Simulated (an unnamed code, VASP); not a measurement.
# TiNbC2: VASP beside the unnamed code, part 2 of 2

Wanted: the spread between two codes on one cell, functional and k mesh. Of the first pair: The structure shown is frame 167 of the unnamed code's trajectory.

VASP 6.6.1 and the unnamed code.

So far. Step 3 (VASP: single point, PBEsol, pair 1): The run ends at a pressure of -4.81 GPa, with forces up to 1.4 eV/Å.

### 6. VASP: single point, PBEsol, pair 2

Level of this step: PBEsol; plane waves and PAW (Ti_sv, C, Nb_sv) (VASP).

The same cell, functional, mesh and smearing now go to VASP, with its own data sets.

The input, INCAR:

```
SYSTEM = TiNbC2
PREC = Accurate
ENCUT = 520
EDIFF = 1E-06
NELM = 120
ISMEAR = -1
SIGMA = 0.025
LREAL = Auto
ALGO = Normal
GGA = PS
NBANDS = 312
LASPH = .TRUE.
LORBIT = 11
LWAVE = .FALSE.
LCHARG = .FALSE.
ISIF = 2
GGA_COMPAT = .FALSE.
EFERMI = MIDGAP
NCORE = 2
```

The input, POSCAR:

```
TiNbC2
1.0
    8.7980000000      0.0000000000      0.0000000000
    0.0000000000      8.7980000000      0.0000000000
    0.0000000000      0.0000000000      8.7980000000
Ti C Nb
16 32 16
Direct
    0.0015912707      0.0013866788      0.9955444419
    0.2510343260      0.2457035690      0.9929870425
    0.9965219368      0.2538645147      0.7527847238
    0.2464310070      0.0020686520      0.7538531484
    0.2537508525      0.5016026370      0.2445214822
    0.9961013867      0.7436917481      0.7499545351
    0.2543646283      0.4974539668      0.7475107979
    0.5054330530      0.9969197545      0.9915435326
    0.5021368493      0.2521368493      0.2447601728
    0.5016140032      0.0014321437      0.5036485565
    0.7404864742      0.2484769266      0.4983064333
    0.4939190725      0.7453057513      0.2460218231
    0.7500000000      0.5041032053      0.2452830189
    0.7443509889      0.7587406229      0.9986587861
    0.4973971357      0.7497158445      0.7517390316
    0.7496931121      0.4986133212      0.7469424869
    0.2464310070      0.9997158445      0.9988520118
    0.2506933394      0.2522846101      0.2454876108
    0.0054898841      0.0006592407      0.2496590134
    0.0022505115      0.2482041373      0.9910888838
    0.2596499204      0.0050807002      0.4983632644
    0.2437940441      0.2513184815      0.7516935667
    0.0007729029      0.0058308707      0.7559558991
    0.9954307797      0.2489884065      0.5052511935
    0.2525914981      0.5031825415      0.9979427143
    0.2476812912      0.7438963401      0.2487042510
    0.0001932257      0.5007160718      0.2492611957
    0.9954762446      0.7533416686      0.9979881791
    0.2483064333      0.4990793362      0.5033303023
    0.2484541941      0.7521254831      0.7500000000
    0.0047510798      0.5022505115      0.7484882928
    0.9966355990      0.7495453512      0.5037281200
    0.7460559218      0.9980109116      0.9975903614
    0.7471470789      0.2478063196      0.2627187997
    0.5040463742      0.9975448966      0.2475221641
    0.5002955217      0.2451579905      0.0003182541
    0.7456808366      0.0013866788      0.4991020687
    0.7487042510      0.2540122755      0.7483859968
    0.4964310070      0.0018072289      0.7462718800
    0.5052739259      0.2424073653      0.5036258241
    0.7514207774      0.5109911343      0.9931575358
    0.7372471016      0.7441122982      0.2461582178
    0.5027619914      0.5048533758      0.2503523528
    0.5011593544      0.7521254831      0.0040577404
    0.7498636054      0.5003750852      0.4949079336
    0.7472152762      0.7463741759      0.7507729029
    0.4987724483      0.5009206638      0.7453966811
    0.5014207774      0.7526483292      0.4999772676
    0.0060240964      0.2480336440      0.2488747443
    0.2597408502      0.9993180268      0.2502045920
    0.0003978177      0.0026937940      0.5088201864
    0.2484996590      0.2490679700      0.5080927484
    0.9951920891      0.4951920891      0.9937940441
    0.0019777222      0.7481245738      0.2470902478
    0.2494885201      0.7482382360      0.9986246874
    0.9967947261      0.4985905888      0.5029552171
    0.2504319163      0.7562400546      0.5080700159
    0.7569447602      0.0006137759      0.2508638327
    0.7496817459      0.2539668106      0.0027733576
    0.5010115935      0.2519663560      0.7528074562
    0.7502500568      0.0038872471      0.7464423733
    0.5007160718      0.5034666970      0.9972039100
    0.4997499432      0.5057399409      0.5003409866
    0.7477722210      0.7424414640      0.4986928847
```

The input, KPOINTS:

```
Automatic mesh
0
Gamma
1 1 1
0 0 0
```

The projector-augmented-wave data sets are Ti_sv, C and Nb_sv (PBE family, release 64).

The run is started by

```
> mpirun -np 8 vasp_gam
```

What it wrote:

```text
[banner, memory and clock lines left out]
running    8 mpi-ranks, on    1 nodes
[...]
[... a notice as in an earlier step ...]

 LDA part: xc-table for (Slater+PW92), standard interpolation
 POSCAR, INCAR and KPOINTS ok, starting setup
[...]
entering main loop
       N       E                     dE             d eps       ncg     rms          rms(c)
DAV:   1     0.110281126177E+05    0.11028E+05   -0.28041E+05   624   0.208E+03
DAV:   2     0.166027966516E+04   -0.93678E+04   -0.91158E+04   640   0.784E+02
DAV:   3    -0.410371117491E+03   -0.20707E+04   -0.19312E+04   912   0.318E+02
DAV:   4    -0.777263681585E+03   -0.36689E+03   -0.34810E+03   920   0.121E+02
[...]
DAV:  18    -0.666203479735E+03    0.83831E-05   -0.75821E-05   920   0.314E-02    0.195E-02
DAV:  19    -0.666203475957E+03    0.37779E-05   -0.26666E-05   832   0.198E-02    0.996E-03
DAV:  20    -0.666203475156E+03    0.80064E-06   -0.86890E-06   720   0.113E-02
   1 F= -.66620348E+03 E0= -.66616290E+03  d E =-.811569E-01
```

From OUTCAR (step 6):

```text
  Total      -19.8430435    -15.6887289    -24.2399582     -0.1768510      0.5336453      1.1424024
  in kB      -46.6838855    -36.9102058    -57.0283198     -0.4160698      1.2554846      2.6876816
  external PRESSURE =     -46.8741370 kB  Pullay stress =       0.0000000 kB

 POSITION                                       TOTAL-FORCE (eV/Angst)
 -----------------------------------------------------------------------------------
      0.01400      0.01220      8.75880        -0.445067     -0.100809     -0.009914
      2.20860      2.16170      8.73630         0.023221      0.381341      0.611161
      8.76740      2.23350      6.62300         0.259319     -0.268166     -0.396427
      2.16810      0.01820      6.63240         0.495498     -0.127028     -0.130121
      2.23250      4.41310      2.15130        -0.022247     -0.576528      0.489825
      8.76370      6.54300      6.59810         0.302805      0.743289      0.505156
      2.23790      4.37660      6.57660        -0.441299      0.488652      0.619299
      4.44680      8.77090      8.72360        -1.041803      0.372730      0.671117
      4.41780      2.21830      2.15340        -0.297768     -0.141944      0.380689
      4.41320      0.01260      4.43110         0.020632     -0.289513     -0.316176
      6.51480      2.18610      4.38410         0.838313      0.495068      0.426534
      4.34550      6.55720      2.16450         0.768158      0.695608      0.295473
      6.59850      4.43510      2.15800        -0.091639     -0.540219      0.120724
      6.54880      6.67540      8.78620         0.497634     -1.006818     -0.237090
[...]
-----------------------------------------------------------------------------------
    total drift:                               -0.041177      0.016318     -0.045366

  FREE ENERGIE OF THE ION-ELECTRON SYSTEM (eV)
  ---------------------------------------------------
  free  energy   TOTEN  =      -666.2034751565 eV

  energy  without entropy=     -666.1223182525  energy(sigma->0) =     -666.16289670

[... 1 part as in an earlier step ...]
```

The run ends at a pressure of -4.69 GPa, with forces up to 1.6 eV/Å.

### 7. Comparison

Forces on 9 of the 64 atoms, those with the largest forces and the largest differences (eV/Å; atoms numbered as in POSCAR):

```
atom         unnamed x, y, z            VASP x, y, z
 Ti8    -1.036, 0.368, 0.678    -1.042, 0.373, 0.671
 C20    0.098, -0.215, 1.044    0.080, -0.198, 1.061
 C21   -0.859, -0.432, 0.767   -0.879, -0.429, 0.754
 C28   0.127, -0.154, -0.195   0.145, -0.168, -0.174
 C34    0.019, 0.578, -1.496    0.030, 0.555, -1.515
 C40   -0.750, 0.799, -0.843   -0.767, 0.817, -0.828
Nb53     0.779, 1.020, 0.394     0.775, 1.017, 0.397
Nb58  -1.270, -0.304, -0.280  -1.266, -0.304, -0.276
Nb64    -0.304, 1.567, 0.324    -0.304, 1.563, 0.324
```

The forces differ by 9.5 meV/Å r.m.s., which is 2.0 % of the r.m.s. force of 0.470 eV/Å (both taken over all components).

### 8. The unnamed code: dynamics, PBEsol

One frame of this run of dynamics is then solved in both programs, so the motion causes no difference.

The structure compared here is frame 500 of the unnamed code's trajectory.

This is the run of step 2 again, met here at its other cell.

### 9. VASP: single point, PBEsol, pair 3

The same cell, functional, mesh and smearing now go to VASP, with its own data sets.

INCAR is that of step 6.

The input, POSCAR:

```
TiNbC2
1.0
    8.7980000000      0.0000000000      0.0000000000
    0.0000000000      8.7980000000      0.0000000000
    0.0000000000      0.0000000000      8.7980000000
Ti C Nb
16 32 16
Direct
    0.9977381223      0.0001704933      0.9901795863
    0.2492498295      0.2503068879      0.9966696977
    0.9923278018      0.2546146852      0.7488292794
    0.2468629234      0.0001591271      0.7523641737
    0.2450215958      0.4976130939      0.2452830189
    0.9904751080      0.7430666060      0.7522618777
    0.2409297568      0.4995226188      0.7541714026
    0.5049443055      0.0029097522      0.9959649920
    0.4972948397      0.2542055013      0.2514207774
    0.5032621050      0.9975448966      0.5029324847
    0.7477722210      0.2554444192      0.4989770402
    0.5012048193      0.7474198682      0.2439645374
    0.7414298704      0.4984541941      0.2525233008
    0.7519095249      0.7533871334      0.9944532848
    0.5017617640      0.7484769266      0.7526710616
    0.7474198682      0.5001477609      0.7507615367
    0.2525233008      0.9926687884      0.9962150489
    0.2516367356      0.2531029779      0.2471698113
    0.0077744942      0.9975335303      0.2526142305
    0.9985223915      0.2458967947      0.9931234371
    0.2563991816      0.9974312344      0.5031370766
    0.2528301887      0.2481814049      0.7523414412
    0.0096158218      0.0019208911      0.7511479882
    0.9935439873      0.2468401910      0.5012502842
    0.2524664697      0.4913730393      0.0049670380
    0.2527506251      0.7428051830      0.2506819732
    0.9998181405      0.5057967720      0.2487383496
    0.9961013867      0.7462605138      0.0003637190
    0.2504546488      0.4993180268      0.5024664697
    0.2604000909      0.7488861105      0.7499204365
    0.0059331666      0.4971129802      0.7521709479
    0.9947715390      0.7526483292      0.5070584224
    0.7464310070      0.9940441009      0.9986701523
    0.7471016140      0.2500568311      0.2570129575
    0.5005683110      0.0025573994      0.2509092976
    0.4997272107      0.2464537395      0.0011820868
    0.7508638327      0.9987269834      0.5017731303
    0.7509547624      0.2566151398      0.7484882928
    0.5014321437      0.9987497158      0.7504091839
    0.5030234144      0.2479995454      0.5010456922
    0.7503864515      0.4972266424      0.9952489202
    0.7454762446      0.7478404183      0.2489315754
    0.5008524665      0.5103205274      0.2493975904
    0.5020686520      0.7545805865      0.0016253694
    0.7510229598      0.5020345533      0.5035689930
    0.7487383496      0.7470447829      0.7496362810
    0.5009433962      0.5018754262      0.7478745169
    0.4975676290      0.7527392589      0.5022050466
    0.9936803819      0.2532393726      0.2514435099
    0.2515571721      0.0023073426      0.2428620141
    0.0008411003      0.0032166401      0.5089793135
    0.2569674926      0.2567969993      0.5030575131
    0.0006024096      0.4989429416      0.9942714253
    0.9946351444      0.7477381223      0.2487156172
    0.2527392589      0.7481586724      0.9953171175
    0.0073539441      0.5035576267      0.5016708343
    0.2563991816      0.7577631280      0.5052170948
    0.7454421459      0.0000454649      0.2506478745
    0.7545123892      0.2516822005      0.0042055013
    0.4959990907      0.2463400773      0.7493293930
    0.7471129802      0.9985792226      0.7464537395
    0.5056944760      0.4999090702      0.9955785406
    0.5036144578      0.4973857695      0.5003978177
    0.7539327120      0.7459308934      0.5029779495
```

KPOINTS is that of step 6.

The run is started by

```
> mpirun -np 8 vasp_gam
```

What it wrote:

```text
[... set-up lines as in an earlier step ...]
 entering main loop
       N       E                     dE             d eps       ncg     rms          rms(c)
DAV:   1     0.110627535190E+05    0.11063E+05   -0.27947E+05   624   0.209E+03
DAV:   2     0.162422823572E+04   -0.94385E+04   -0.91918E+04   648   0.786E+02
DAV:   3    -0.426673790951E+03   -0.20509E+04   -0.19100E+04   912   0.320E+02
DAV:   4    -0.780681759468E+03   -0.35401E+03   -0.34083E+03   928   0.119E+02
[...]
DAV:  18    -0.666363050557E+03    0.52938E-05   -0.84800E-05   944   0.302E-02    0.175E-02
DAV:  19    -0.666363048891E+03    0.16657E-05   -0.21042E-05   832   0.165E-02    0.101E-02
DAV:  20    -0.666363047910E+03    0.98077E-06   -0.67268E-06   696   0.103E-02
   1 F= -.66636305E+03 E0= -.66635514E+03  d E =-.158247E-01
```

OUTCAR, selected parts (step 9):

```text
  Total      -14.0020876    -17.3308637    -25.7941566     -2.1027965      0.1141836      1.6027656
  in kB      -32.9421167    -40.7735867    -60.6848163     -4.9471600      0.2686348      3.7707586
  external PRESSURE =     -44.8001732 kB  Pullay stress =       0.0000000 kB

 POSITION                                       TOTAL-FORCE (eV/Angst)
 -----------------------------------------------------------------------------------
      8.77810      0.00150      8.71160         0.586004     -0.029227      0.552658
      2.19290      2.20220      8.76870         0.524567     -0.293787      0.141700
      8.73050      2.24010      6.58820         0.328367     -0.667921     -0.110559
      2.17190      0.00140      6.61930         0.239397     -0.291995      0.039322
      2.15570      4.37800      2.15800         0.721684      0.118086      0.306343
      8.71420      6.53750      6.61840         0.738658      0.478490      0.171071
      2.11970      4.39480      6.63520         1.164280     -0.245395     -0.165160
      4.44250      0.02560      8.76250        -0.211691     -0.158530      0.223501
      4.37520      2.23650      2.21200         0.089845     -0.274678     -0.469454
      4.42770      8.77640      4.42480         0.210385      0.522569     -0.233333
      6.57890      2.24740      4.39000         0.423600     -0.236241      0.444738
      4.40960      6.57580      2.14640        -0.339158      0.391019      0.464657
      6.52310      4.38540      2.22170         0.630450      0.234717     -0.449174
      6.61530      6.62830      8.74920         0.012079     -0.439187      0.440615
[...]
-----------------------------------------------------------------------------------
    total drift:                                0.017582     -0.001209      0.001490

  FREE ENERGIE OF THE ION-ELECTRON SYSTEM (eV)
  ---------------------------------------------------
  free  energy   TOTEN  =      -666.3630479104 eV

  energy  without entropy=     -666.3472232499  energy(sigma->0) =     -666.35513558

[... 1 part as in an earlier step ...]

[... 1 further part left out ...]
```

The run ends at a pressure of -4.48 GPa, with forces up to 1.5 eV/Å.

### 10. Side by side

Forces on 10 of the 64 atoms, those with the largest forces and the largest differences (eV/Å; atoms numbered as in POSCAR):

| atom | unnamed code x, y, z | VASP x, y, z |
| --- | --- | --- |
| Ti7 | 1.174, -0.247, -0.163 | 1.164, -0.245, -0.165 |
| C17 | -0.488, 0.874, 0.169 | -0.480, 0.856, 0.198 |
| C19 | -0.786, 0.554, -0.524 | -0.784, 0.558, -0.506 |
| C38 | 0.303, -0.481, 0.040 | 0.282, -0.498, 0.059 |
| C40 | -0.311, -0.275, -0.436 | -0.333, -0.256, -0.420 |
| Nb52 | -0.694, -1.254, -0.412 | -0.693, -1.251, -0.411 |
| Nb56 | -0.884, -0.663, 0.252 | -0.879, -0.660, 0.249 |
| Nb57 | -0.287, -1.254, -0.330 | -0.285, -1.252, -0.329 |
| Nb59 | -0.614, -0.413, -0.814 | -0.609, -0.409, -0.812 |
| Nb64 | -1.121, 0.695, -0.347 | -1.115, 0.695, -0.347 |

The forces differ by 9.7 meV/Å r.m.s., which is 2.2 % of the r.m.s. force of 0.445 eV/Å (both taken over all components).

### 11. Outcome

```json
{
  "r.m.s. force difference (single point, PBEsol, pair 1)": "2.4 % of the r.m.s. force",
  "r.m.s. force difference (single point, PBEsol, pair 2)": "2.0 % of the r.m.s. force",
  "r.m.s. force difference (single point, PBEsol, pair 3)": "2.2 % of the r.m.s. force"
}
```

The r.m.s. force difference is 2.4 % of the r.m.s. force (single point, PBEsol, pair 1), within the 3 % picked in this series as the mark of a large difference. How closely two codes agree says nothing of how well the functional describes the real material.

[Lines on the potential files, build, host, timing and source positions are cut from VASP's logs without a mark.]

[Logs are printed without paths, hosts, clocks, repeated set-up lines and the standing remarks that a program may print on its own settings, such as how far it seeks lower states.]

[Hosts, paths, dates, database ids (printed as entryN), source tags and the programs' standing remarks are cut or masked in the printed files.]

[VASP runs that did not converge can be left out without a line of their own.]
